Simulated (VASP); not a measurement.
```yaml
crystal:
  lattice:
    - [7.04246, 0.00000, 0.00000]
    - [0.00000, 9.91228, 0.00000]
    - [0.00000, 0.00000, 6.97244]
  atoms:
    - { symbol: Ba, position: [0.04303, 0.25000, 0.00875] }
    - { symbol: Ba, position: [0.95697, 0.75000, 0.99125] }
    - { symbol: Ba, position: [0.45697, 0.75000, 0.50875] }
    - { symbol: Ba, position: [0.54303, 0.25000, 0.49125] }
    - { symbol: Zr, position: [0.00000, 0.00000, 0.50000] }
    - { symbol: Zr, position: [0.50000, 0.00000, 0.00000] }
    - { symbol: Zr, position: [0.50000, 0.50000, 0.00000] }
    - { symbol: Zr, position: [0.00000, 0.50000, 0.50000] }
    - { symbol: S, position: [0.99416, 0.25000, 0.56090] }
    - { symbol: S, position: [0.00584, 0.75000, 0.43910] }
    - { symbol: S, position: [0.50584, 0.75000, 0.06090] }
    - { symbol: S, position: [0.49416, 0.25000, 0.93910] }
    - { symbol: S, position: [0.21326, 0.96818, 0.78662] }
    - { symbol: S, position: [0.78674, 0.03182, 0.21338] }
    - { symbol: S, position: [0.28674, 0.03182, 0.28662] }
    - { symbol: S, position: [0.71326, 0.96818, 0.71338] }
    - { symbol: S, position: [0.71326, 0.53182, 0.71338] }
    - { symbol: S, position: [0.28674, 0.46818, 0.28662] }
    - { symbol: S, position: [0.78674, 0.46818, 0.21338] }
    - { symbol: S, position: [0.21326, 0.53182, 0.78662] }
```

All values below come from PBE GGA, VASP's PBE PAW potentials (set 64) (plane waves; VASP). Run with LREAL = Auto, 300 eV cut-off, 3×3×4 Γ-centred mesh, Gaussian smearing of 0.010 eV, potentials Ba_sv Zr_sv S.

At this cut-off the stress carries a Pulay error, which pulls relaxed volumes low.

Problem. Give the stress tensor in GPa (positive for a compressed cell).

Solution. 
```
3.23  0.00  0.00
0.00  3.24  0.00
0.00  0.00  3.20
```
The pressure is its mean diagonal, 3.22 GPa.

The structure comes from a computed database's BaZrS3 entry; how it stands against other phases isn't given here. The cell was not relaxed at this level.
